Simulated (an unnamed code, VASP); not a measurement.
# Au (Au wire along [110], 8 atoms a period) in two plane-wave programs, part 2 of 2

Aim: how closely do two programs agree when they are given the same cell, functional and k mesh? Of the first pair: The structure shown is the start of the unnamed-code relaxation below; VASP solves that cell, so the two are compared at the walk's first step.

VASP 6.6.1 and the unnamed code.

So far: The structure; the unnamed code: relaxation, PBE; VASP: single point, PBE, start cell, pair 1.

### 3. VASP: single point, PBE, start cell, pair 1 (continued)

Level of this step: PBE; plane waves and PAW (Au) (VASP).

Numbers of over 12 decimals in the logs are rounded to 6 here.

OUTCAR, selected parts (step 3):

```text
ion  position               nearest neighbor table
   1  0.310  0.732  0.000-   2 2.94   6 2.94   6 2.94
   2  0.310  0.500  0.000-   1 2.94   7 2.94   6 2.94   5 2.94   5 2.94   6 2.94
   3  0.690  0.732  0.000-   4 2.94   6 2.94   6 2.94
   4  0.690  0.500  0.000-   3 2.94   8 2.94   6 2.94   5 2.94   5 2.94   6 2.94
   5  0.500  0.384  0.500-   6 2.94   7 2.94   8 2.94   7 2.94   8 2.94   2 2.94   4 2.94   4 2.94
                             2 2.94
   6  0.500  0.616  0.500-   5 2.94   3 2.94   1 2.94   1 2.94   3 2.94   4 2.94   2 2.94   2 2.94
                             4 2.94
   7  0.310  0.268  0.000-   2 2.94   5 2.94   5 2.94
   8  0.690  0.268  0.000-   4 2.94   5 2.94   5 2.94

  LATTYP: Found a simple orthorhombic cell.
 ALAT       =     2.9415640000
 B/A-ratio  =     3.7259090742
 C/A-ratio  =     4.3116518967

 Subroutine GETGRP returns: Found  8 space group operations
 (whereof  8 operations were pure point group operations)

The static configuration has the point symmetry D_2h.

 Found     15 irreducible k-points:

   k-points           NKPTS =     15   k-points in BZ     NKDIM =     15   number of bands    NBANDS=     54

   dimension x,y,z NGX =    72 NGY =   84 NGZ =   20
   dimension x,y,z NGXF=   144 NGYF=  168 NGZF=   40

   ENCUT  =  400.0 eV  29.40 Ry    5.42 a.u.  17.87 20.68  4.80*2*pi/ulx,y,z

   NELECT =      88.0000    total number of electrons

 k-points in reciprocal lattice and weights: Automatic mesh
   0.00000000  0.00000000  0.00000000       0.036
   0.00000000  0.00000000  0.03571429       0.071
   0.00000000  0.00000000  0.07142857       0.071
   0.00000000  0.00000000  0.10714286       0.071
   0.00000000  0.00000000  0.14285714       0.071
   0.00000000  0.00000000  0.17857143       0.071
   0.00000000  0.00000000  0.21428571       0.071
   0.00000000  0.00000000  0.25000000       0.071
   0.00000000  0.00000000  0.28571429       0.071
[...]
0.00000000  0.00000000  0.46428571       0.071
   0.00000000  0.00000000  0.50000000       0.036

 average (electrostatic) potential at core
       1 -72.7417       2 -73.1941       3 -72.7417       4 -73.1941       5 -73.5038
       6 -73.5038       7 -72.7417       8 -72.7417

 E-fermi :  -0.3807

 k-point     1 :       0.0000    0.0000    0.0000
  band No.  band energies     occupation
    ...
     43      -1.9438      2.00000
     44      -1.8647      2.00000
     45      -1.4319      2.00000
     46      -0.4763      1.74220
     47      -0.4040      1.22840
     48       0.1445      0.00005
     49       1.7209      0.00000
     50       1.9467      0.00000
     51       1.9988      0.00000
     52       2.2387      0.00000
    ...

 k-point     2 :       0.0000    0.0000    0.0357
  band No.  band energies     occupation
    ...
     43      -1.9493      2.00000
     44      -1.8878      2.00000
     45      -1.4024      2.00000
     46      -0.4423      1.54785
     47      -0.3786      0.97878
     48       0.1782      0.00003
     49       1.7753      0.00000
     50       1.9956      0.00000
     51       2.0360      0.00000
     52       2.2933      0.00000
    ...

 k-point     3 :       0.0000    0.0000    0.0714
  band No.  band energies     occupation
    ...
     42      -1.9796      2.00000
     43      -1.9454      2.00000
     44      -1.8783      2.00000
     45      -1.3232      2.00000
     46      -0.3448      0.65580
     47      -0.3066      0.37006
     48       0.2749      0.00000
     49       1.9328      0.00000
     50       2.1378      0.00000
     51       2.1450      0.00000
    ...

  Total       -4.3131966     -6.8101340    -12.9193985      0.0000000      0.0000000     -0.0000000
  in kB      -16.9004781    -26.6842741    -50.6223180      0.0000000      0.0000000     -0.0000000
  external PRESSURE =     -31.4023567 kB  Pullay stress =       0.0000000 kB

  energy-cutoff  :      400.00
  volume of cell :      408.89
      direct lattice vectors                 reciprocal lattice vectors
    10.960000000  0.000000000  0.000000000     0.091240876  0.000000000  0.000000000
     0.000000000 12.683000000  0.000000000     0.000000000  0.078845699  0.000000000
     0.000000000  0.000000000  2.941564000     0.000000000  0.000000000  0.339955208

 POSITION                                       TOTAL-FORCE (eV/Angst)
 -----------------------------------------------------------------------------------
      3.40000      9.28306      0.00000         0.345197     -0.675508      0.000000
      3.40000      6.34150      0.00000         0.345763     -0.000000     -0.000000
      7.56000      9.28306      0.00000        -0.345197     -0.675508      0.000000
      7.56000      6.34150      0.00000        -0.345763     -0.000000      0.000000
      5.48000      4.87072      1.47078        -0.000000     -0.518004      0.000000
      5.48000      7.81228      1.47078        -0.000000      0.518004      0.000000
      3.40000      3.39994      0.00000         0.345197      0.675508     -0.000000
      7.56000      3.39994      0.00000        -0.345197      0.675508     -0.000000
 -----------------------------------------------------------------------------------
    total drift:                                0.000000     -0.000000      0.000000

  FREE ENERGIE OF THE ION-ELECTRON SYSTEM (eV)
  ---------------------------------------------------
  free  energy   TOTEN  =       -20.7530519212 eV

  energy  without entropy=      -20.7203670424  energy(sigma->0) =      -20.73670948

 total charge
# of ion       s       p       d       tot
------------------------------------------
    1        0.564   0.122   8.823   9.509
    2        0.511   0.204   8.810   9.524
    3        0.564   0.122   8.823   9.509
    4        0.511   0.204   8.810   9.524
    5        0.489   0.278   8.775   9.543
    6        0.489   0.278   8.775   9.543
    7        0.564   0.122   8.823   9.509
    8        0.564   0.122   8.823   9.509
--------------------------------------------------
tot          4.254   1.454  70.461  76.169

[... 3 further parts left out ...]
```

### 4. Side by side

Known differences besides the potentials themselves: the data sets hold 152 valence electrons in the unnamed code (on its PAW soft_1 files) and 88 in VASP; the cutoff is 420 eV in the unnamed code and 400 eV in VASP. Total energies have different zeros and are not compared.

Forces (eV/Å; atoms numbered as in POSCAR):

| atom | unnamed code x, y, z | VASP x, y, z |
| --- | --- | --- |
| Au1 | 0.344, -0.674, 0.000 | 0.345, -0.676, 0.000 |
| Au2 | 0.339, 0.000, 0.000 | 0.346, 0.000, 0.000 |
| Au3 | -0.344, -0.674, 0.000 | -0.345, -0.676, 0.000 |
| Au4 | -0.339, 0.000, 0.000 | -0.346, 0.000, 0.000 |
| Au5 | 0.000, -0.524, 0.000 | 0.000, -0.518, 0.000 |
| Au6 | 0.000, 0.524, 0.000 | 0.000, 0.518, 0.000 |
| Au7 | 0.344, 0.674, 0.000 | 0.345, 0.676, 0.000 |
| Au8 | -0.344, 0.674, 0.000 | -0.345, 0.676, 0.000 |

The forces differ by 2.9 meV/Å r.m.s., which is 0.8 % of the r.m.s. force of 0.358 eV/Å (both taken over all components).

### 5. The unnamed code: relaxation, PBE

This run makes the geometry at which the two programs are then compared. The cell compared in this pair holds 381.89 Å³, against 408.89 Å³ for the pair before.

The structure compared here is the end of the unnamed-code relaxation.

This is the run of step 2 again, met here at its other cell.

### 6. VASP: single point, PBE, cell relaxed in part, pair 2

The same cell, functional, mesh and smearing now go to VASP, with its own data sets.

The input, INCAR:

```
SYSTEM = Au
PREC = Accurate
ENCUT = 500
EDIFF = 1E-06
NELM = 120
ISMEAR = -1
SIGMA = 0.05
LREAL = .FALSE.
ALGO = Normal
GGA = PE
NBANDS = 54
LASPH = .TRUE.
LORBIT = 11
LWAVE = .FALSE.
LCHARG = .FALSE.
ISIF = 2
GGA_COMPAT = .FALSE.
KPAR = 2
```

The input, POSCAR:

```
Au
1.0
   10.9600000000      0.0000000000      0.0000000000
    0.0000000000     12.6830000000      0.0000000000
    0.0000000000      0.0000000000      2.7473331072
Au
8
Direct
    0.2791898297      0.7091766456      0.0000000000
    0.3500035721      0.5000000000      0.0000000000
    0.7208101703      0.7091766456      0.0000000000
    0.6499964279      0.5000000000      0.0000000000
    0.5000000000      0.3395751848      0.5000000000
    0.5000000000      0.6604248152      0.5000000000
    0.2791898297      0.2908233544      0.0000000000
    0.7208101703      0.2908233544      0.0000000000
```

The input, KPOINTS:

```
Automatic mesh
0
Gamma
1 1 28
0 0 0
```

The projector-augmented-wave data sets are Au (PBE family, release 64).

Command:

```bash
mpirun -np 2 vasp_std
```

Log:

```text
[... set-up lines as in an earlier step ...]
 entering main loop
       N       E                     dE             d eps       ncg     rms          rms(c)
DAV:   1     0.553092810673E+03    0.55309E+03   -0.37794E+04  1620   0.134E+03
DAV:   2     0.104229815012E+02   -0.54267E+03   -0.50739E+03  1928   0.267E+02
DAV:   3    -0.224769558803E+02   -0.32900E+02   -0.31526E+02  1910   0.587E+01
DAV:   4    -0.232710080881E+02   -0.79405E+00   -0.79083E+00  1852   0.908E+00
[...]
DAV:  13    -0.216214641798E+02    0.65147E-05   -0.95275E-06  1848   0.244E-02    0.703E-03
DAV:  14    -0.216214576220E+02    0.65578E-05   -0.93009E-06  1604   0.164E-02    0.356E-03
DAV:  15    -0.216214570808E+02    0.54121E-06   -0.12111E-06  1204   0.620E-03
   1 F= -.21621457E+02 E0= -.21607840E+02  d E =-.272338E-01
```

OUTCAR, selected parts (step 6):

```text
  Total       -0.5764763     -0.4110844     -0.2908380      0.0000000      0.0000000      0.0000000
  in kB       -2.4185116     -1.7246371     -1.2201629      0.0000000      0.0000000      0.0000000
  external PRESSURE =      -1.7877705 kB  Pullay stress =       0.0000000 kB

 POSITION                                       TOTAL-FORCE (eV/Angst)
 -----------------------------------------------------------------------------------
      3.05992      8.99449      0.00000         0.024549     -0.019002     -0.000000
      3.83604      6.34150      0.00000         0.003421     -0.000000     -0.000000
      7.90008      8.99449      0.00000        -0.024549     -0.019002      0.000000
      7.12396      6.34150      0.00000        -0.003421     -0.000000     -0.000000
      5.48000      4.30683      1.37367        -0.000000      0.003130     -0.000000
      5.48000      8.37617      1.37367        -0.000000     -0.003130     -0.000000
      3.05992      3.68851      0.00000         0.024549      0.019002     -0.000000
      7.90008      3.68851      0.00000        -0.024549      0.019002      0.000000
 -----------------------------------------------------------------------------------
    total drift:                               -0.000000      0.000000     -0.000000

  FREE ENERGIE OF THE ION-ELECTRON SYSTEM (eV)
  ---------------------------------------------------
  free  energy   TOTEN  =       -21.6214570808 eV

  energy  without entropy=      -21.5942232692  energy(sigma->0) =      -21.60784018

[... 1 part as in an earlier step ...]

[... 2 further parts left out ...]
[key lines of the parts left out:]
E-fermi :   0.0877
```

### 7. Comparison

What differs besides the data sets and the points named for the pairs above, as far as they apply: the data sets hold 152 valence electrons in the unnamed code (on its PAW soft_1 files) and 88 in VASP; the cutoff is 420 eV in the unnamed code and 500 eV in VASP; the unnamed code's pressure holds a Pulay correction, VASP's none. Total energies have different zeros and are not compared.

Compared:

| quantity | unnamed code | VASP | difference |
| --- | --- | --- | --- |
| pressure (GPa) | -0.11 | -0.18 | +0.07 |

The largest component of a force difference here is 7 meV/Å.

### 8. Summary of results

| Item | Value |
| --- | --- |
| r.m.s. force difference (single point, PBE, start cell, pair 1) | 0.81 % of the r.m.s. force |
| difference in pressure (single point, PBE, cell relaxed in part, pair 2) | 0.073 GPa |

**Reading.** The r.m.s. force difference is 0.81 % of the r.m.s. force (single point, PBE, start cell, pair 1), within the 3 % picked in this series as the mark of a large difference. The data sets hold unlike numbers of valence electrons (152 in the unnamed code and 88 in VASP), so part of the differences may come from the potentials. How closely two codes agree says nothing of how well the functional describes the real material.

[Lines on the potential files, build, host, timing and source positions are cut from VASP's logs without a mark.]

[Logs are printed without paths, hosts, clocks, repeated set-up lines and the standing remarks that a program may print on its own settings, such as how far it seeks lower states.]

[Hosts, paths, dates, database ids (printed as entryN), source tags and the programs' standing remarks are cut or masked in the printed files.]

[VASP runs that did not converge can be left out without a line of their own.]
